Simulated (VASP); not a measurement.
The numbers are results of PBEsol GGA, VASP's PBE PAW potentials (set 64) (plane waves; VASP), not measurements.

The input files of a VASP run:

POSCAR:
```
BAs
1
    4.6299302452     0.0000000000     0.0000000000
    0.0000000000     3.2792206518     0.0000000000
    0.0000000000     0.0000000000     3.4617752036
B As
2 2
Direct
  0.0000000000   0.0000000000   1.0000000000
  0.5000000000   0.5000000000   0.5000000000
  0.2500000000   1.0000000000   0.5000000000
  0.7500000000   0.5000000000   0.0000000000
```

**INCAR**
```
# general
SYSTEM               =  BAs
PREC                 =  Accurate
ENCUT                =  620   # plane-wave cut-off (eV)
LREAL                =  .False.   # projection in real space or not
LASPH                =  .True.

# electronic loop
EDIFF                =  1E-6
NELM                 =  100   # most electronic steps
ALGO                 =  Normal
LMAXMIX              =  4

# smearing
ISMEAR               =  0   # Gaussian
SIGMA                =  0.05   # width (eV)

# functional
GGA                  =  PS

# ions
IBRION               =  2   # conjugate gradients
NSW                  =  30
ISIF                 =  3   # ions, shape and volume
EDIFFG               =  -0.01   # ionic stop

# output
LWAVE                =  .False.
LCHARG               =  .False.

# other
LATTICE_CONSTRAINTS  =  .FALSE. .FALSE. .TRUE.
```

File KPOINTS:
```
Automatic
0
Gamma
 5 7 7
0 0 0
```

POTCAR, in this order: B As (PBE.64 set). Program: vasp_std.

The resulting files:

OUTCAR:
```
 ion  position               nearest neighbor table
   1  0.000  0.000  0.000-   4 2.01   4 2.01   3 2.08   3 2.08
   2  0.500  0.500  0.500-   3 2.01   3 2.01   4 2.08   4 2.08
   3  0.250  0.000  0.500-   2 2.01   2 2.01   1 2.08   1 2.08
   4  0.750  0.500  0.000-   1 2.01   1 2.01   2 2.08   2 2.08
  LATTYP: Found a simple orthorhombic cell.
 ALAT       =     3.2792206518
 B/A-ratio  =     1.0556701031
 C/A-ratio  =     1.4118995752
 Subroutine PRICEL returns following result:
  LATTYP: Found a body centered orthorhombic cell.
 ALAT       =     3.2792206518
 B/A-ratio  =     1.0556701031
 C/A-ratio  =     1.4118995752
 Subroutine GETGRP returns: Found  4 space group operations
The static configuration has the point symmetry C_2v.
The dynamic configuration has the point symmetry C_2v.
 Subroutine INISYM returns: Found  4 space group operations
 Subroutine IBZKPT returns following result:
 Found     48 irreducible k-points:

 Following reciprocal coordinates:
            Coordinates               Weight
  0.000000  0.000000  0.000000      1.000000
  0.200000  0.000000  0.000000      2.000000
...
```

### OSZICAR
```
       N       E                     dE             d eps       ncg     rms          rms(c)
DAV:   1     0.528534465371E+02    0.52853E+02   -0.77593E+03  1152   0.135E+03
DAV:   2    -0.218936362637E+02   -0.74747E+02   -0.68733E+02  1560   0.190E+02
DAV:   3    -0.255898177802E+02   -0.36962E+01   -0.36530E+01  1512   0.437E+01
DAV:   4    -0.256344736852E+02   -0.44656E-01   -0.44567E-01  1400   0.463E+00
DAV:   5    -0.256353870152E+02   -0.91333E-03   -0.91241E-03  1516   0.531E-01    0.725E+00
DAV:   6    -0.244396934782E+02    0.11957E+01   -0.22270E+00  1352   0.911E+00    0.365E+00
DAV:   7    -0.242858793414E+02    0.15381E+00   -0.40990E-01  1624   0.396E+00    0.129E+00
DAV:   8    -0.242660383013E+02    0.19841E-01   -0.36071E-02  1420   0.136E+00    0.177E-01
DAV:   9    -0.242661593850E+02   -0.12108E-03   -0.16177E-03  1416   0.315E-01    0.753E-02
DAV:  10    -0.242662615786E+02   -0.10219E-03   -0.35087E-04  1448   0.117E-01    0.247E-02
DAV:  11    -0.242662641165E+02   -0.25379E-05   -0.31178E-05  1484   0.435E-02    0.154E-02
DAV:  12    -0.242662635942E+02    0.52236E-06   -0.33373E-06  1360   0.122E-02
   1 F= -.24266264E+02 E0= -.24266264E+02  d E =-.242663E+02
       N       E                     dE             d eps       ncg     rms          rms(c)
DAV:   1    -0.242829559662E+02   -0.16692E-01   -0.33651E+00  1336   0.142E+01    0.868E-01
DAV:   2    -0.242757965509E+02    0.71594E-02   -0.14141E-01  1388   0.289E+00    0.496E-01
DAV:   3    -0.242665486303E+02    0.92479E-02   -0.20115E-02  1416   0.105E+00    0.938E-02
DAV:   4    -0.242665947897E+02   -0.46159E-04   -0.21670E-03  1344   0.337E-01    0.809E-02
DAV:   5    -0.242665682206E+02    0.26569E-04   -0.91921E-05  1472   0.627E-02    0.292E-02
DAV:   6    -0.242665669648E+02    0.12557E-05   -0.42871E-06  1328   0.162E-02    0.127E-02
DAV:   7    -0.242665669909E+02   -0.26108E-07   -0.83281E-07   852   0.732E-03
   2 F= -.24266567E+02 E0= -.24266567E+02  d E =-.303397E-03
       N       E                     dE             d eps       ncg     rms          rms(c)
DAV:   1    -0.242937778674E+02   -0.27211E-01   -0.80686E-01  1332   0.695E+00    0.417E-01
DAV:   2    -0.242920751160E+02    0.17028E-02   -0.34433E-02  1400   0.142E+00    0.255E-01
DAV:   3    -0.242898200655E+02    0.22551E-02   -0.42173E-03  1412   0.481E-01    0.507E-02
DAV:   4    -0.242897981483E+02    0.21917E-04   -0.52792E-04  1364   0.164E-01    0.349E-02
DAV:   5    -0.242897905856E+02    0.75627E-05   -0.22513E-05  1460   0.319E-02    0.992E-03
DAV:   6    -0.242897901618E+02    0.42381E-06   -0.14089E-06   828   0.939E-03
   3 F= -.24289790E+02 E0= -.24289790E+02  d E =-.235266E-01
       N       E                     dE             d eps       ncg     rms          rms(c)
DAV:   1    -0.242897841445E+02    0.64411E-05   -0.34078E-04  1324   0.143E-01    0.891E-03
DAV:   2    -0.242897833281E+02    0.81638E-06   -0.13976E-05  1400   0.289E-02    0.536E-03
DAV:   3    -0.242897825094E+02    0.81868E-06   -0.18562E-06   904   0.104E-02
   4 F= -.24289783E+02 E0= -.24289783E+02  d E =-.235189E-01
       N       E                     dE             d eps       ncg     rms          rms(c)
DAV:   1    -0.242901529130E+02   -0.36958E-03   -0.82168E-03  1320   0.738E-01    0.533E-02
DAV:   2    -0.242900570679E+02    0.95845E-04   -0.21366E-04  1424   0.111E-01    0.326E-02
DAV:   3    -0.242900180666E+02    0.39001E-04   -0.11342E-04  1352   0.719E-02    0.878E-03
DAV:   4    -0.242900180322E+02    0.34425E-07   -0.93970E-06  1372   0.235E-02
   5 F= -.24290018E+02 E0= -.24290018E+02  d E =-.235523E-03
       N       E                     dE             d eps       ncg     rms          rms(c)
DAV:   1    -0.242900191227E+02   -0.10561E-05   -0.24104E-05  1328   0.403E-02    0.458E-03
DAV:   2    -0.242900187625E+02    0.36025E-06   -0.70879E-07   780   0.636E-03
   6 F= -.24290019E+02 E0= -.24290019E+02  d E =-.236253E-03
       N       E                     dE             d eps       ncg     rms          rms(c)
DAV:   1    -0.242900185804E+02    0.54228E-06   -0.34146E-06  1332   0.155E-02    0.120E-03
DAV:   2    -0.242900185045E+02    0.75969E-07   -0.11676E-07   616   0.250E-03
   7 F= -.24290019E+02 E0= -.24290019E+02  d E =-.235995E-03
       N       E                     dE             d eps       ncg     rms          rms(c)
DAV:   1    -0.242900264716E+02   -0.78912E-05   -0.13928E-03  1332   0.290E-01    0.166E-02
DAV:   2    -0.242900242105E+02    0.22611E-05   -0.56549E-05  1396   0.576E-02    0.974E-03
DAV:   3    -0.242900204753E+02    0.37353E-05   -0.65444E-06  1412   0.191E-02    0.191E-03
DAV:   4    -0.242900203711E+02    0.10414E-06   -0.75825E-07   716   0.641E-03
   8 F= -.24290020E+02 E0= -.24290020E+02  d E =-.186665E-05
       N       E                     dE             d eps       ncg     rms          rms(c)
DAV:   1    -0.242900300530E+02   -0.95778E-05   -0.29908E-04  1324   0.134E-01    0.767E-03
DAV:   2    -0.242900297299E+02    0.32310E-06   -0.12381E-05  1400   0.269E-02    0.463E-03
DAV:   3    -0.242900291317E+02    0.59824E-06   -0.12731E-06   792   0.880E-03
   9 F= -.24290029E+02 E0= -.24290029E+02  d E =-.106272E-04
```

**OUTCAR**
```
------------------------ aborting loop because EDIFF is reached ----------------------------------------
  FORCE on cell =-STRESS in cart. coord.  units (eV):
  Direction    XX          YY          ZZ          XY          YZ          ZX
  --------------------------------------------------------------------------------------
  Total        3.4289199      4.2012813     -0.0051085      0.0000000      0.0000000      0.0000000
  in kB      105.8988032    129.7524225     -0.1577700      0.0000000      0.0000000      0.0000000
  external PRESSURE =      78.4978186 kB  Pullay stress =       0.0000000 kB
  volume of cell :       51.88
      direct lattice vectors                 reciprocal lattice vectors
     4.629930245  0.000000000  0.000000000     0.215985975  0.000000000  0.000000000
     0.000000000  3.279220652  0.000000000     0.000000000  0.304950507  0.000000000
     0.000000000  0.000000000  3.416896162     0.000000000  0.000000000  0.292663269
  FREE ENERGIE OF THE ION-ELECTRON SYSTEM (eV)
  ---------------------------------------------------
  free  energy   TOTEN  =       -24.2900291317 eV

  energy  without entropy=      -24.2900291317  energy(sigma->0) =      -24.29002913

 reached required accuracy - stopping structural energy minimisation
```
(Selected blocks of OUTCAR.)

CONTCAR:
```
BAs
   1.00000000000000
     4.6299302451999997    0.0000000000000000    0.0000000000000000
     0.0000000000000000    3.2792206518000002    0.0000000000000000
     0.0000000000000000    0.0000000000000000    3.4168961624595231
  B               As
     2     2
Direct
     0.0024155450273577    0.0000000000000000    0.0000000000000000
     0.5024155450273577    0.5000000000000000    0.5000000000000000
     0.2475844549726423    0.0000000000000000    0.5000000000000000
     0.7475844549726423    0.5000000000000000    0.0000000000000000
```

The compound is BAs in the zinc blende structure. This cell is a film held at an in-plane strain of -3 % and -3 %. Symmetry was kept, so distortions that lower it aren't found.
